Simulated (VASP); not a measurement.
A periodic (110) film of ZnS (zinc blende), as a bulk cell without vacuum, strained in the plane along [001] with the other in-plane axis held at its unstrained length, normal axis and ions relaxed with LDA. Gaps from LDA in VASP (PAW), over mesh and path in the film cell's folded zone.

```tsv
strain (%)	gap (eV)
-1	2.142
+1	2.100
```

### Question
Take the line through the two rows and predict the gap at +2 %.

### Answer
The slope is -0.021 eV per cent, which gives 2.121 + (-0.021)(+2) = 2.08 eV. The run gave 2.04 eV, -0.04 eV from the line.

Runs of the series that failed, ran out of time, didn't relax or are held back are left out.

The compound is ZnS in the zinc blende structure.
